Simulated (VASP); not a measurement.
# CsNbCl2 (P4/mmm) in VASP: further runs

Runs on CsNbCl2. Level: PBE. Tasks: single point, relaxation of cell and atoms.

All numbers are computed with VASP 6.6.1; they aren't measurements. Logs are shortened: lines on timing, memory, paths and dates and some standing lists are left out, and cuts for length are marked.

## Step 1: The cell of the first run

Symmetry: P4/mmm, No. 123, tetragonal system. Conventional cell: a = 3.374 Å, b = 3.374 Å, c = 8.239 Å, α = 90.00°, β = 90.00°, γ = 90.00°. Cs (site symmetry 4/mmm) has 4 Cs at 3.37 Å and 8 Cl at 3.56 Å as nearest neighbours. Nb (site symmetry 4/mmm) has 8 Cl at 2.81 Å as nearest neighbours. Around Cl (site symmetry 4mm) lie 4 Nb at 2.81 Å and 1 Cl at 2.95 Å.

The cell was built by a generator and needn't be a form met in nature.

## Step 2: Single point, PBE (species swapped into the Er2GaCu type (P4/mmm, No. 123))

INCAR

```
SYSTEM = CsNbCl2
PREC = Accurate ; ENCUT = 520
EDIFF = 1E-7 ; ISMEAR = 0
SIGMA = 0.1 ; LREAL = .FALSE.
LASPH = .TRUE. ; NELM = 100
ALGO = Normal ; ISIF = 2
LWAVE = .FALSE. ; LCHARG = .FALSE.
GGA = PE ; NBANDS = 26
```

KPOINTS

```
regular mesh
0
G
  4 4 2
  0 0 0
```

POSCAR

```
CsNbCl2
1.0
    3.3737652039      0.0000000000      0.0000000000
    0.0000000000      3.3737652039      0.0000000000
    0.0000000000      0.0000000000      8.2391268134
Cs Nb Cl
1 1 2
Direct
    0.5000000000      0.5000000000      0.5000000000
    0.5000000000      0.5000000000      0.0000000000
    0.0000000000      0.0000000000      0.8208897302
    0.0000000000      0.0000000000      0.1791102698
```

Potentials or basis: VASP PAW PBE potentials, release 64 (Cs_sv, Nb_sv, Cl).

Command:

```sh
cat potpaw_PBE.64/Cs_sv/POTCAR potpaw_PBE.64/Nb_sv/POTCAR potpaw_PBE.64/Cl/POTCAR > POTCAR
mpirun -np 1 vasp_std > vasp.out
```

OUTCAR:

```text
SYSTEM = CsNbCl2
   PREC = Accurate
   ENCUT = 520
   EDIFF = 1E-7
   ISMEAR = 0
   LREAL = .FALSE.
   LASPH = .TRUE.
   NELM = 100
   ISIF = 2
   GGA = PE

 ion  position               nearest neighbor table
   1  0.500  0.500  0.500-
   2  0.500  0.500  0.000-   3 2.81   4 2.81   3 2.81   4 2.81   3 2.81   4 2.81   3 2.81   4 2.81

   3  0.000  0.000  0.821-   2 2.81   2 2.81   2 2.81   2 2.81
   4  0.000  0.000  0.179-   2 2.81   2 2.81   2 2.81   2 2.81

  LATTYP: Found a simple tetragonal cell.
 ALAT       =     3.3737652039
 C/A-ratio  =     2.4421162456

  Lattice vectors:

 A1 = (   3.3737652039,   0.0000000000,   0.0000000000)
 A2 = (   0.0000000000,   3.3737652039,   0.0000000000)
 A3 = (   0.0000000000,   0.0000000000,   8.2391268134)

Analysis of symmetry for initial positions (statically):
=====================================================================
 Subroutine PRICEL returns:
 Original cell was already a primitive cell.

 Routine SETGRP: Setting up the symmetry group for a
 simple tetragonal supercell.

 Subroutine GETGRP returns: Found 16 space group operations
 (whereof 16 operations were pure point group operations)
 out of a pool of 16 trial point group operations.

The static configuration has the point symmetry D_4h.

Analysis of symmetry for dynamics (positions and initial velocities):
=====================================================================
 Subroutine PRICEL returns:
 Original cell was already a primitive cell.

 Routine SETGRP: Setting up the symmetry group for a
 simple tetragonal supercell.

 Subroutine GETGRP returns: Found 16 space group operations
 (whereof 16 operations were pure point group operations)
 out of a pool of 16 trial point group operations.

The dynamic configuration has the point symmetry D_4h.

 Subroutine INISYM returns: Found 16 space group operations
 (whereof 16 operations are pure point group operations),
 and found     1 'primitive' translations

----------------------------------------------------------------------------------------

                                     Primitive cell

  volume of cell :      93.7801

  direct lattice vectors                    reciprocal lattice vectors
     3.373765204  0.000000000  0.000000000     0.296404741  0.000000000  0.000000000
     0.000000000  3.373765204  0.000000000     0.000000000  0.296404741  0.000000000
[... 76 lines left out ...]
   EDIFF  = 0.1E-06   stopping-criterion for ELM
   LREAL  =      F    real-space projection
   EDIFFG = 0.1E-05   stopping-criterion for IOM
   NSW    =      0    number of steps for IOM
   IBRION =     -1    ionic relax: 0-MD 1-quasi-New 2-CG
   NFREE  =      0    steps in history (QN), initial steepest desc. (CG)
   ISIF   =      2    stress and relaxation
   ISYM   =      2    0-nonsym 1-usesym 2-fastsym
   POTIM  = 0.5000    time-step for ionic-motion
   TEBEG  =    0.0;   TEEND  =   0.0 temperature during run
   PSTRESS=    0.0 pullay stress
   NELECT =      36.0000    total number of electrons
   NUPDOWN=      -1.0000    fix difference up-down
   EMIN   =  10.00;   EMAX   =-10.00  energy-range for DOS
   EFERMI =   0.00;   METHOD = LEGACY
   ISMEAR =     0;   SIGMA  =   0.10  broadening in eV -4-tet -1-fermi 0-gaus
   EFERMI_NEDOS =   21; number of points for ismear=-14 and -15
   IALGO  =     38    algorithm
   IMIX   =      4    mixing-type and parameters
     AMIX     =   0.40;   BMIX     =  1.00
     AMIX_MAG =   1.60;   BMIX_MAG =  1.00
  volume/ion in A,a.u.               =      23.45       158.21
  Fermi-wavevector in a.u.,A,eV,Ry     =   1.189795  2.248386 19.260563  1.415611
  Thomas-Fermi vector in A             =   2.325894
   LORBIT       =      0    0 simple, 1 ext, 2 COOP (PROOUT), +10 PAW based schemes
   GGA     = PE    functional components
   LHFCALC =     F    Hartree Fock is set to
   AEXX    =    0.0000 exact exchange contribution
   IVDW    =     0    specifies the selected vdW correction
   LEPSILON=     F    determine dielectric tensor
   LRPA    =     F    only Hartree local field effects (RPA)
 non-spin polarized calculation
 Gauss-broadening in eV      SIGMA  =   0.10
  energy-cutoff  :      520.00
  volume of cell :       93.78
 maximum number of plane-waves:      2541
 NGX is ok and might be reduce to    28
   NGX = 13   NGY = 13   NGZ = 31

 number of electron      36.0000003 magnetization

 Free energy of the ion-electron system (eV)
  ---------------------------------------------------
  ext. energy  EPLUGINS =         0.00000000
  ---------------------------------------------------
  free energy    TOTEN  =       -15.86154437 eV

  energy without entropy =      -15.83263982  energy(sigma->0) =      -15.84709209

 E-fermi :   7.8548     XC(G=0): -10.1241

 val. band max:        7.8333731157   @ k =   0.0000   0.0000   0.5000
 cond. band min:       7.8846221269   @ k =   0.5000   0.2500   0.5000
 fundamental gap:      0.0512490111
 Fermi energy:         7.8547639870

 k-point     1 :       0.0000    0.0000    0.0000
  band No.  band energies     occupation
      1     -48.1789      2.00000
      2     -24.2226      2.00000
      3     -24.2226      2.00000
      4     -24.1910      2.00000
      5     -17.1565      2.00000
      6     -10.9901      2.00000
[... 337 lines left out ...]
     25       9.7776      0.00000
     26      11.6141      0.00000

------------------------ aborting loop because EDIFF is reached ----------------------------------------

  FORCE on cell =-STRESS in cart. coord.  units (eV):
  Direction    XX          YY          ZZ          XY          YZ          ZX
  --------------------------------------------------------------------------------------
  -------------------------------------------------------------------------------------
  Total        0.0612730      0.0612730      0.1129800      0.0000000      0.0000000      0.0000000
  in kB        1.0468125      1.0468125      1.9301956      0.0000000      0.0000000      0.0000000
  external PRESSURE =       1.3412736 kB  Pullay stress =       0.0000000 kB

 VOLUME and BASIS-vectors are now :
 -----------------------------------------------------------------------------
  energy-cutoff  :      520.00
  volume of cell :       93.78
      direct lattice vectors                 reciprocal lattice vectors
     3.373765204  0.000000000  0.000000000     0.296404741  0.000000000  0.000000000
     0.000000000  3.373765204  0.000000000     0.000000000  0.296404741  0.000000000
     0.000000000  0.000000000  8.239126813     0.000000000  0.000000000  0.121372085

 POSITION                                       TOTAL-FORCE (eV/Angst)
 -----------------------------------------------------------------------------------
      1.68688      1.68688      4.11956         0.000000      0.000000      0.000000
      1.68688      1.68688      0.00000         0.000000      0.000000      0.000000
      0.00000      0.00000      6.76341        -0.000000     -0.000000      0.007502
      0.00000      0.00000      1.47571         0.000000      0.000000     -0.007502
 -----------------------------------------------------------------------------------
    total drift:                                0.000000      0.000000     -0.000000

  FREE ENERGIE OF THE ION-ELECTRON SYSTEM (eV)
  ---------------------------------------------------
  free  energy   TOTEN  =       -15.8615443672 eV

  energy  without entropy=      -15.8326398207  energy(sigma->0) =      -15.84709209
```

stdout:

```text
POSCAR found type information on POSCAR CsNbCl
 POSCAR found :  3 types and       4 ions
 scaLAPACK will be used
 LDA part: xc-table for (Slater+PW92), standard interpolation
 POSCAR, INCAR and KPOINTS ok, starting setup
 FFT: planning ... GRIDC
 FFT: planning ... GRID_SOFT
 FFT: planning ... GRID
 WAVECAR not read
 entering main loop
```

It took 22 s on 1 thread of AMD EPYC 9R45 (Zen 5), shared host; peak memory 0.18 GiB.

Results:

| Property | Result |
| --- | --- |
| Free energy | -15.8615 eV |
| Pressure | 0.1 GPa |
| Largest force | 0.008 eV/Å |
| Band gap on the k mesh | none (metal or under the smearing width) |

Forces on the atoms (eV/Å):
```
Cs   0.000  0.000  0.000
Nb   0.000  0.000  0.000
Cl   0.000  0.000  0.008
Cl   0.000  0.000 -0.008
```

Stress tensor (GPa, compression positive):
```
0.10 0.00 0.00
0.00 0.10 0.00
0.00 0.00 0.19
```

Caveat: the k mesh is coarse (spacing up to 0.47 Å⁻¹), so the values aren't converged. Spin-orbit coupling is left out, which matters for the levels of Cs.

## Step 3: Relaxation of cell and atoms, PBE (species swapped into the Er2GaCu type (P4/mmm, No. 123))

INCAR

```
PREC     = Accurate       # precision mode
ENCUT    = 600            # plane-wave cutoff, eV
EDIFF    = 1E-6           # SCF threshold, eV
ISMEAR   = 0              # smearing method
SIGMA    = 0.1            # smearing width, eV
LREAL    = False          # projectors in reciprocal space
LASPH    = True           # aspherical terms in the spheres
NELM     = 100            # most SCF steps
ALGO     = Normal         # electronic algorithm
ISIF     = 3              # what is computed and relaxed
LWAVE    = False          # write WAVECAR
LCHARG   = False          # write CHGCAR
GGA      = PE             # functional
IBRION   = 2              # ionic algorithm
NSW      = 90             # ionic steps
EDIFFG   = -0.04          # ionic threshold
```

KPOINTS

```
regular mesh
0
Gamma
  4 4 2
```

POSCAR

```
CsNbCl2
1.0
    4.0591014600      0.0000000000      0.0000000000
    0.0000000000      4.0591014600      0.0000000000
    0.0000000000      0.0000000000      8.1718463600
Cs Nb Cl
1 1 2
Direct
    0.5000000000      0.5000000000      0.5000000000
    0.5000000000      0.5000000000      0.0000000000
    0.0000000000      0.0000000000      0.7579069700
    0.0000000000      0.0000000000      0.2420930300
```

Potentials or basis: VASP PAW PBE potentials, release 64 (Cs_sv, Nb_sv, Cl).

Command:

```sh
cat potpaw_PBE.64/Cs_sv/POTCAR potpaw_PBE.64/Nb_sv/POTCAR potpaw_PBE.64/Cl/POTCAR > POTCAR
mpirun -np 1 vasp_std > vasp.out
```

It took 3.3 min on 1 thread of AMD EPYC 9R45 (Zen 5), shared host; peak memory 0.27 GiB.

The run converged. Its results:

| Item | Value |
| --- | --- |
| Free energy | -15.8653 eV |
| Relaxed volume | 23.62 Å³/atom |
| Relaxed cell | a = 3.380 Å, b = 3.380 Å, c = 8.267 Å, α = 90.00°, β = 90.00°, γ = 90.00° |
| Space group after relaxing (to 0.05 Å) | P4/mmm (No. 123) |
| Energy gained by relaxing | 476.5 meV/atom |
| Ionic steps | 9 |
| Pressure after relaxing | -0.1 GPa |
| Largest force after relaxing | 0.015 eV/Å |
| Band gap on the k mesh | none (metal or under the smearing width) |

Forces in eV/Å, atoms in the order of the input:
```
Cs   0.000  0.000  0.000
Nb   0.000  0.000  0.000
Cl   0.000  0.000  0.015
Cl   0.000  0.000 -0.015
```

Step by step:
| step | energy change (eV) | largest force (eV/Å) | pressure (GPa) | volume (Å³) |
| --- | --- | --- | --- | --- |
| 1 | 0.0000 | 0.7420 | -5.15 | 134.64 |
| 2 | -0.7025 | 1.0631 | -3.86 | 114.61 |
| 3 | -1.0804 | 1.5249 | 0.40 | 97.02 |
| 4 | -1.0874 | 1.6596 | 2.38 | 92.68 |
| 5 | -1.4528 | 1.3054 | 2.62 | 88.68 |
| 6 | -1.6472 | 0.6637 | 6.01 | 83.52 |
| 7 | -1.8867 | 0.2582 | -1.20 | 97.00 |
| 8 | -1.8895 | 0.2903 | -0.64 | 95.21 |
| 9 | -1.9062 | 0.0148 | -0.06 | 94.47 |

Final structure:
```cif
data_structure
_symmetry_space_group_name_H-M 'P 1'
_symmetry_Int_Tables_number 1
_cell_length_a 3.3805
_cell_length_b 3.3805
_cell_length_c 8.2670
_cell_angle_alpha 90.000
_cell_angle_beta 90.000
_cell_angle_gamma 90.000
_cell_volume 94.47
loop_
_atom_site_label
_atom_site_type_symbol
_atom_site_fract_x
_atom_site_fract_y
_atom_site_fract_z
_atom_site_occupancy
Cs1 Cs 0.50000 0.50000 0.50000 1
Nb1 Nb 0.50000 0.50000 0.00000 1
Cl1 Cl 0.00000 0.00000 0.82131 1
Cl2 Cl 0.00000 0.00000 0.17869 1
```

Levels at points of the mesh, in eV from the Fermi level:
```
           k point  band 16  band 17  band 18  band 19  band 20  band 21
(0.00, 0.00, 0.00)    -5.25    -2.94    -1.31    -0.06     0.27     0.52
(0.50, 0.00, 0.00)    -4.96    -2.16    -0.37    -0.08     0.64     0.91
(0.50, 0.50, 0.00)    -5.08    -1.48    -1.18     0.45     0.45     1.53
(0.00, 0.00, 0.50)    -5.55    -2.94    -0.88    -0.03     0.23     0.52
(0.50, 0.00, 0.50)    -4.97    -1.93    -0.08    -0.07     0.68     1.05
(0.50, 0.50, 0.50)    -5.41    -0.83    -0.80     1.09     1.09     1.13
```

Caveat: the k mesh is coarse (spacing up to 0.39 Å⁻¹), so the values aren't converged; the volume moved by over 15 % at a fixed basis, so the end points are rough. The run has no spin-orbit coupling, so splittings on Cs are missing.

## Step 4: Single point, PBE (species swapped into the Er2GaCu type (P4/mmm, No. 123))

INCAR

```
ALGO = Normal
EDIFF = 1E-6
ENCUT = 520
GGA = PE
ISIF = 2
ISMEAR = 0
LASPH = T
LCHARG = F
LREAL = F
LWAVE = F
NBANDS = 26
NELM = 100
PREC = Accurate
SIGMA = 0.1
```

KPOINTS

```
k-points
0
Gamma
  4 4 2
```

POSCAR is that of step 3.

Command:

```sh
cat potpaw_PBE.64/Cs_sv/POTCAR potpaw_PBE.64/Nb_sv/POTCAR potpaw_PBE.64/Cl/POTCAR > POTCAR
mpirun -np 1 vasp_std > vasp.out
```

It took 19 s on 1 thread of AMD EPYC 9R45 (Zen 5), shared host; peak memory 0.21 GiB.

Results (log left out):

- Free energy: -13.9591 eV
- Pressure: -5.2 GPa
- Largest force: 0.743 eV/Å
- Band gap on the k mesh: none (metal or under the smearing width)

Forces on the atoms (eV/Å):
```
Cs   0.000  0.000  0.000
Nb   0.000  0.000  0.000
Cl   0.000  0.000  0.743
Cl   0.000  0.000 -0.743
```

Stress tensor (GPa, compression positive):
```
-6.21  0.00  0.00
 0.00 -6.21  0.00
 0.00  0.00 -3.07
```

Levels at points of the mesh, in eV from the Fermi level:
| k point | band 15 | band 16 | band 17 | band 18 | band 19 | band 20 | band 21 | band 22 |
| --- | --- | --- | --- | --- | --- | --- | --- | --- |
| (0.00, 0.00, 0.00) | -3.82 | -3.82 | -1.15 | -0.84 | -0.70 | 0.42 | 0.45 | 0.45 |
| (0.50, 0.00, 0.00) | -3.95 | -3.72 | -0.95 | -0.19 | 0.05 | 0.17 | 0.18 | 1.57 |
| (0.50, 0.50, 0.00) | -4.54 | -3.72 | -0.56 | -0.13 | 0.23 | 0.23 | 0.76 | 2.08 |
| (0.00, 0.00, 0.50) | -3.83 | -3.83 | -1.14 | -0.54 | -0.15 | 0.42 | 0.44 | 0.44 |
| (0.50, 0.00, 0.50) | -3.88 | -3.79 | -0.86 | -0.10 | 0.19 | 0.19 | 0.20 | 1.82 |
| (0.50, 0.50, 0.50) | -4.45 | -4.25 | -0.20 | 0.07 | 0.26 | 0.26 | 0.76 | 2.36 |

Caveat: the k mesh is coarse (spacing up to 0.39 Å⁻¹), so the values aren't converged.

(Continued in part 2 of 2.)
